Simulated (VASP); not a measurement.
# FeCo2Sb2Se2 (a cell with a defect) in VASP: single point with PBE+U

Aim: the single point of FeCo2Sb2Se2 (a cell with a defect) with PBE+U.

Program: VASP 6.6.1. These are calculated values, not measurements. Logs are shortened: lines on timing, memory, paths and dates and some standing lists are left out, and cuts for length are marked.

## (1) The crystal as given

The cell holds a defect, 7 atoms: a = 5.202 Å, b = 6.249 Å, c = 3.838 Å, α = 90.86°, β = 89.57°, γ = 88.60°.

The cell was built by a generator and needn't be a form met in nature.

## (2) Single point, PBE+U, collinear spin, typed start

Input file INCAR:

```
  PREC = Accurate
  ENCUT = 520
  EDIFF = 1E-7
  ISMEAR = -1
  SIGMA = 0.085
  LREAL = F
  LASPH = T
  NELM = 150
  ALGO = Normal
  ISIF = 2
  LWAVE = F
  LCHARG = F
  ISPIN = 2
  MAGMOM = 3 -3 0 0 0 0 -4
  LORBIT = 11
  LMAXMIX = 4
  LDAU = T
  LDAUTYPE = 2
  LDAUL = 2 -1 -1 2
  LDAUU = 2.93 0 0 4.16
  LDAUJ = 0 0 0 0
  LDAUPRINT = 1
  GGA = PE
  NELECT = 47.0
  NBANDS = 37
```

Input file KPOINTS:

```
Automatic mesh
0
Gamma
  4 3 5
  0.5 0 0.5
```

Input file POSCAR:

```
FeCo2Sb2Se2
1.0
    5.2020330000      0.0636310000      0.0197600000
    0.0764140000      6.2480960000     -0.0469170000
    0.0146310000     -0.0289260000      3.8383280000
Co Sb Se Fe
2 2 2 1
Direct
    0.2457320000      0.9610830000      0.0153780000
    0.7115620000      0.4936420000      0.5475820000
    0.0211370000      0.3711050000      0.0821850000
    0.9408710000      0.8750420000      0.4234350000
    0.3922670000      0.6031750000      0.0279130000
    0.5122210000      0.0948370000      0.5220700000
    0.6432910000      0.2746980000      0.9995160000
```

Potentials or basis: VASP PAW PBE potentials, release 64 (Co, Sb, Se, Fe).

Run with:

```console
$ cat potpaw_PBE.64/Co/POTCAR potpaw_PBE.64/Sb/POTCAR potpaw_PBE.64/Se/POTCAR potpaw_PBE.64/Fe/POTCAR > POTCAR
$ mpirun -np 1 vasp_std > vasp.out
```

OUTCAR:

```text
PREC = Accurate
   ENCUT = 520
   EDIFF = 1E-7
   ISMEAR = -1
   LREAL = F
   LASPH = T
   NELM = 150
   ISIF = 2
   ISPIN = 2
   LORBIT = 11
   GGA = PE
   NELECT = 47.0

 ion  position               nearest neighbor table
   1  0.246  0.961  0.015-   4 2.30   5 2.35   6 2.50   6 2.54   3 2.80   4 2.83   7 2.88
   2  0.712  0.494  0.548-   7 2.26   3 2.50   7 2.52   5 2.55   5 2.69   6 2.72   3 2.73   4 2.74

   3  0.021  0.371  0.082-   7 2.10   5 2.45   2 2.50   2 2.73   1 2.80   7 3.29   4 3.41   4 3.42

   4  0.941  0.875  0.423-   1 2.30   6 2.61   2 2.74   1 2.83   5 3.22   7 3.35   3 3.41   3 3.42

   5  0.392  0.603  0.028-   1 2.35   7 2.41   3 2.45   2 2.55   2 2.69   4 3.22
   6  0.512  0.095  0.522-   7 2.25   7 2.42   1 2.50   1 2.54   4 2.61   2 2.72
   7  0.643  0.275  1.000-   3 2.10   6 2.25   2 2.26   5 2.41   6 2.42   2 2.52   1 2.88   3 3.29
                             4 3.35

  LATTYP: Found a triclinic cell.
 ALAT       =     8.2280397396
 B/A-ratio  =     1.8948933230
 C/A-ratio  =     0.7829306836
 COS(alpha) =     0.0005553540
 COS(beta)  =     0.5295608201
 COS(gamma) =     0.8350311102

  Lattice vectors:

 A1 = (   5.2784470000,   6.3117270000,  -0.0271570000)
 A2 = (   5.3841230000,  12.5019710000,   7.6025820000)
 A3 = (   5.1874020000,   0.0925570000,  -3.8185680000)

Analysis of symmetry for initial positions (statically):
=====================================================================
 Subroutine PRICEL returns:
 Original cell was already a primitive cell.

 Routine SETGRP: Setting up the symmetry group for a
 triclinic supercell.

 Subroutine GETGRP returns: Found  1 space group operations
 (whereof  1 operations were pure point group operations)
 out of a pool of  2 trial point group operations.

The static configuration has the point symmetry C_1 .

Analysis of symmetry for dynamics (positions and initial velocities):
=====================================================================
 Subroutine PRICEL returns:
 Original cell was already a primitive cell.

 Routine SETGRP: Setting up the symmetry group for a
 triclinic supercell.

 Subroutine GETGRP returns: Found  1 space group operations
 (whereof  1 operations were pure point group operations)
 out of a pool of  2 trial point group operations.

The dynamic configuration has the point symmetry C_1 .

Analysis of structural, dynamic, and magnetic symmetry:
=====================================================================
 Subroutine PRICEL returns:
 Original cell was already a primitive cell.

 Routine SETGRP: Setting up the symmetry group for a
 triclinic supercell.

 Subroutine GETGRP returns: Found  1 space group operations
 (whereof  1 operations were pure point group operations)
 out of a pool of  2 trial point group operations.

The overall configuration has the point symmetry C_1 .

 Subroutine INISYM returns: Found  1 space group operations
 (whereof  1 operations are pure point group operations),
 and found     1 'primitive' translations

----------------------------------------------------------------------------------------

                                     Primitive cell

  volume of cell :     124.7288

  direct lattice vectors                    reciprocal lattice vectors
     5.202033000  0.063631000  0.019760000     0.192264219 -0.002357021 -0.000750639
     0.076414000  6.248096000 -0.046917000    -0.001962724  0.160081876  0.001213874
     0.014631000 -0.028926000  3.838328000    -0.001013782  0.001968861  0.260548808

  length of vectors
     5.202459677  6.248739387  3.838464877     0.192280131  0.160098510  0.260558219

  position of ions in fractional coordinates (direct lattice)
     0.245732000  0.961083000  0.015378000
     0.711562000  0.493642000  0.547582000
     0.021137000  0.371105000  0.082185000
     0.940871000  0.875042000  0.423435000
     0.392267000  0.603175000  0.027913000
     0.512221000  0.094837000  0.522070000
     0.643291000  0.274698000  0.999516000

  ion indices of the primitive-cell ions
   primitive index   ion index
                 1           1
                 2           2
[... 38 lines left out ...]
  0.125000  0.333333  0.100000      2.000000
  0.375000  0.333333  0.100000      2.000000
[... 16 lines left out ...]
 -0.375000 -0.333333  0.300000      2.000000
 -0.125000 -0.333333  0.300000      2.000000
 [... further k-points ...]
   k-points           NKPTS =     30   k-points in BZ     NKDIM =     30   number of bands    NBANDS=     37
   number of dos      NEDOS =    301   number of ions     NIONS =      7
   total plane-waves  NPLWV =  57600
   dimension x,y,z NGX =    40 NGY =   48 NGZ =   30
   dimension x,y,z NGXF=    80 NGYF=   96 NGZF=   60
   ions per type =               2   2   2   1
   NGX,Y,Z   is equivalent  to a cutoff of  12.78, 12.77, 12.99 a.u.
   NGXF,Y,Z  is equivalent  to a cutoff of  25.56, 25.54, 25.99 a.u.
 SYSTEM =  unknown system
   PREC   = accura    normal or accurate (medium, high low for compatibility)
   ISTART =      0    job   : 0-new  1-cont  2-samecut
   ICHARG =      2    charge: 1-file 2-atom 10-const
   ISPIN  =      2    spin polarized calculation?
   LNONCOLLINEAR =      F non collinear calculations
   LSORBIT =      F    spin-orbit coupling
   LASPH  =      T    aspherical Exc in radial PAW
   ENCUT  =  520.0 eV  38.22 Ry    6.18 a.u.   9.67 11.62  7.14*2*pi/ulx,y,z
   NELM   =    150;   NELMIN=  2; NELMDL= -5     # of ELM steps
   EDIFF  = 0.1E-06   stopping-criterion for ELM
   LREAL  =      F    real-space projection
   EDIFFG = 0.1E-05   stopping-criterion for IOM
   NSW    =      0    number of steps for IOM
   IBRION =     -1    ionic relax: 0-MD 1-quasi-New 2-CG
   NFREE  =      0    steps in history (QN), initial steepest desc. (CG)
   ISIF   =      2    stress and relaxation
   ISYM   =      2    0-nonsym 1-usesym 2-fastsym
   POTIM  = 0.5000    time-step for ionic-motion
   TEBEG  =    0.0;   TEEND  =   0.0 temperature during run
   PSTRESS=    0.0 pullay stress
   NELECT =      47.0000    total number of electrons
   NUPDOWN=      -1.0000    fix difference up-down
   EMIN   =  10.00;   EMAX   =-10.00  energy-range for DOS
   EFERMI =   0.00;   METHOD = LEGACY
   ISMEAR =    -1;   SIGMA  =   0.09  broadening in eV -4-tet -1-fermi 0-gaus
   EFERMI_NEDOS =   21; number of points for ismear=-14 and -15
   IALGO  =     38    algorithm
   IMIX   =      4    mixing-type and parameters
     AMIX     =   0.40;   BMIX     =  1.00
     AMIX_MAG =   1.60;   BMIX_MAG =  1.00
  volume/ion in A,a.u.               =      17.82       120.24
  Fermi-wavevector in a.u.,A,eV,Ry     =   1.182457  2.234519 19.023715  1.398204
  Thomas-Fermi vector in A             =   2.318710
   LORBIT       =     11    0 simple, 1 ext, 2 COOP (PROOUT), +10 PAW based schemes
 LDA+U is selected, type is set to LDAUTYPE =  2
   angular momentum for each species LDAUL =     2   -1   -1    2
   U (eV)           for each species LDAUU =   2.9  0.0  0.0  4.2
   J (eV)           for each species LDAUJ =   0.0  0.0  0.0  0.0
   GGA     = PE    functional components
   LHFCALC =     F    Hartree Fock is set to
   AEXX    =    0.0000 exact exchange contribution
   IVDW    =     0    specifies the selected vdW correction
   LEPSILON=     F    determine dielectric tensor
   LRPA    =     F    only Hartree local field effects (RPA)
 spin polarized calculation
  energy-cutoff  :      520.00
  volume of cell :      124.73
 maximum number of plane-waves:      3379
   NGX = 19   NGY = 23   NGZ = 15

atom =   1  type =  1  l = 2

 onsite density matrix

spin component  1
[... 83 lines left out ...]
  o =  0.0981  v = -0.1318  0.4529  0.2281 -0.7907  0.3165  0.0000  0.0000  0.0000  0.0000  0.0000      0.0000  0.0000  0.0000  0.0000  0.0000  0.0000  0.0000  0.0000  0.0000  0.0000
  o =  0.1593  v =  0.4055 -0.1358  0.7790  0.2366  0.3929  0.0000  0.0000  0.0000  0.0000  0.0000      0.0000  0.0000  0.0000  0.0000  0.0000  0.0000  0.0000  0.0000  0.0000  0.0000
  o =  0.1914  v =  0.8662  0.2216 -0.4262 -0.1042  0.0904  0.0000  0.0000  0.0000  0.0000  0.0000      0.0000  0.0000  0.0000  0.0000  0.0000  0.0000  0.0000  0.0000  0.0000  0.0000
  o =  0.5125  v =  0.1026 -0.8518 -0.0944 -0.4976  0.0865  0.0000  0.0000  0.0000  0.0000  0.0000      0.0000  0.0000  0.0000  0.0000  0.0000  0.0000  0.0000  0.0000  0.0000  0.0000
  o =  0.8641  v = -0.2397 -0.0426 -0.3881  0.2455  0.8543  0.0000  0.0000  0.0000  0.0000  0.0000      0.0000  0.0000  0.0000  0.0000  0.0000  0.0000  0.0000  0.0000  0.0000  0.0000
  o =  0.9292  v =  0.0000  0.0000  0.0000  0.0000  0.0000 -0.0625  0.7359  0.2164  0.6005 -0.2169      0.0000  0.0000  0.0000  0.0000  0.0000  0.0000  0.0000  0.0000  0.0000  0.0000
  o =  0.9354  v =  0.0000  0.0000  0.0000  0.0000  0.0000  0.1318 -0.0934  0.4277 -0.3249 -0.8279      0.0000  0.0000  0.0000  0.0000  0.0000  0.0000  0.0000  0.0000  0.0000  0.0000
  o =  0.9506  v =  0.0000  0.0000  0.0000  0.0000  0.0000  0.7873 -0.2922 -0.2292  0.4704 -0.1447      0.0000  0.0000  0.0000  0.0000  0.0000  0.0000  0.0000  0.0000  0.0000  0.0000
  o =  0.9534  v =  0.0000  0.0000  0.0000  0.0000  0.0000 -0.4242 -0.5980  0.4130  0.5402  0.0013      0.0000  0.0000  0.0000  0.0000  0.0000  0.0000  0.0000  0.0000  0.0000  0.0000
  o =  0.9616  v =  0.0000  0.0000  0.0000  0.0000  0.0000  0.4230  0.0821  0.7396 -0.1437  0.4966      0.0000  0.0000  0.0000  0.0000  0.0000  0.0000  0.0000  0.0000  0.0000  0.0000

 number of electron      47.0000004 magnetization      -3.7619172

 Free energy of the ion-electron system (eV)
  ---------------------------------------------------
  ext. energy  EPLUGINS =         0.00000000
  ---------------------------------------------------
  free energy    TOTEN  =       -35.59204350 eV

  energy without entropy =      -35.52350373  energy(sigma->0) =      -35.55777362

 E-fermi :   7.8943     XC(G=0): -10.9134

 val. band max:        7.8732027630   @ k =  -0.1250   0.0000   0.3000
 cond. band min:       7.9110134001   @ k =   0.3750   0.0000   0.3000
 fundamental gap:      0.0378106371
 Fermi energy:         7.8943319611

 spin component 1

 k-point     1 :       0.1250   -0.0000    0.1000
  band No.  band energies     occupation
      1      -7.1175      1.00000
      2      -6.0446      1.00000
      3      -2.2075      1.00000
      4      -1.3795      1.00000
      5       1.6335      1.00000
      6       2.3399      1.00000
[... 1817 lines left out ...]
     34      13.3525      0.00000
     35      14.5772      0.00000

 [... further k-points ...]

 [bands above 35 left out]

------------------------ aborting loop because EDIFF is reached ----------------------------------------

  FORCE on cell =-STRESS in cart. coord.  units (eV):
  Direction    XX          YY          ZZ          XY          YZ          ZX
  --------------------------------------------------------------------------------------
  -------------------------------------------------------------------------------------
  Total       12.9788672     -2.6395674     -2.1516067      5.0193874     -0.1503940     -0.2375717
  in kB      166.7172887    -33.9060035    -27.6380086     64.4754773     -1.9318536     -3.0516767
  external PRESSURE =      35.0577589 kB  Pullay stress =       0.0000000 kB

 VOLUME and BASIS-vectors are now :
 -----------------------------------------------------------------------------
  energy-cutoff  :      520.00
  volume of cell :      124.73
      direct lattice vectors                 reciprocal lattice vectors
     5.202033000  0.063631000  0.019760000     0.192264219 -0.002357021 -0.000750639
     0.076414000  6.248096000 -0.046917000    -0.001962724  0.160081876  0.001213874
     0.014631000 -0.028926000  3.838328000    -0.001013782  0.001968861  0.260548808

 POSITION                                       TOTAL-FORCE (eV/Angst)
 -----------------------------------------------------------------------------------
      1.35197      6.02013      0.01879         0.423105      1.372229     -1.436637
      3.74730      3.11376      2.09270        -0.568217      0.852551     -0.820789
      0.13952      2.31767      0.29846         6.220261      0.614662      0.372062
      4.96750      5.51497      1.60282        -0.676061     -1.372497      2.191490
      2.08709      3.79285      0.08659         1.398704      1.839526     -0.188031
      2.67948      0.61004      2.00955        -0.913666     -0.949393     -0.708775
      3.38204      1.72836      3.83629        -5.884126     -2.357078      0.590680
 -----------------------------------------------------------------------------------
    total drift:                               -0.000261     -0.000554      0.000634

  FREE ENERGIE OF THE ION-ELECTRON SYSTEM (eV)
  ---------------------------------------------------
  free  energy   TOTEN  =       -35.5920435033 eV

  energy  without entropy=      -35.5235037301  energy(sigma->0) =      -35.55777362

 total charge

# of ion       s       p       d       tot
------------------------------------------
    1        0.374   0.398   7.500   8.272
    2        0.390   0.405   7.374   8.170
    3        1.161   1.275   0.095   2.531
    4        1.190   1.123   0.057   2.370
    5        1.459   2.322   0.073   3.854
    6        1.457   2.334   0.084   3.875
    7        0.475   0.579   6.520   7.574
--------------------------------------------------
tot          6.505   8.437  21.703  36.645

 magnetization (x)

# of ion       s       p       d       tot
------------------------------------------
    1       -0.002  -0.002   1.140   1.136
    2       -0.007  -0.001  -1.745  -1.752
    3       -0.008   0.033   0.001   0.026
    4        0.002  -0.048  -0.002  -0.048
    5       -0.009  -0.022  -0.003  -0.034
    6       -0.000  -0.033  -0.002  -0.035
    7       -0.017  -0.021  -2.901  -2.939
--------------------------------------------------
tot         -0.040  -0.094  -3.511  -3.646
```

Wall time 5.5 min (1 thread of Intel Xeon 6975P-C (Granite Rapids), shared host); peak memory 0.42 GiB.

Results:

* Free energy: -35.5920 eV
* Largest force: 6.366 eV/Å
* Band gap on the k mesh: none (metal or under the smearing width)
* Net moment: -3.76 μB per cell
* Site moments: Co +1.14, -1.75; Sb +0.03, -0.05; Se -0.03, -0.04; Fe -2.94 μB
* Valence electrons inside the program's atomic spheres: Co 8.27, 8.17; Sb 2.53, 2.37; Se 3.85, 3.88; Fe 7.57

Forces on the atoms (eV/Å):
```
Co   0.423  1.372 -1.437
Co  -0.568  0.853 -0.821
Sb   6.220  0.615  0.372
Sb  -0.676 -1.372  2.191
Se   1.399  1.840 -0.188
Se  -0.914 -0.949 -0.709
Fe  -5.884 -2.357  0.591
```

Levels at points of the mesh, in eV from the Fermi level:
Spin up:
```tsv
k point	band 20	band 21	band 22	band 23	band 24	band 25
(0.12, 0.00, 0.10)	-1.14	-1.00	0.49	1.03	1.35	1.61
```
Spin down:
```tsv
k point	band 21	band 22	band 23	band 24	band 25	band 26	band 27	band 28	band 29	band 30
(0.12, 0.00, 0.10)	-1.80	-1.53	-1.32	-0.91	-0.26	0.36	1.59	2.29	2.72	3.00
```

Eigenvalues of the final occupation matrices:
| site | spin | trace | eigenvalues |
| --- | --- | --- | --- |
| site 1 d | 1 | 4.34 | 0.79 0.87 0.88 0.89 0.91 |
| site 1 d | 2 | 3.20 | 0.21 0.43 0.82 0.86 0.88 |
| site 2 d | 1 | 2.83 | 0.16 0.23 0.79 0.80 0.85 |
| site 2 d | 2 | 4.57 | 0.88 0.91 0.92 0.93 0.93 |
| site 7 d | 1 | 1.83 | 0.10 0.16 0.19 0.51 0.86 |
| site 7 d | 2 | 4.73 | 0.93 0.94 0.95 0.95 0.96 |

Caveat: the cell carries a net charge on a neutralising background, which shifts energy and pressure; the cell is charged against a uniform background, so pressure and absolute levels hang on convention. Spin-orbit coupling is left out, which matters for the levels of Sb.
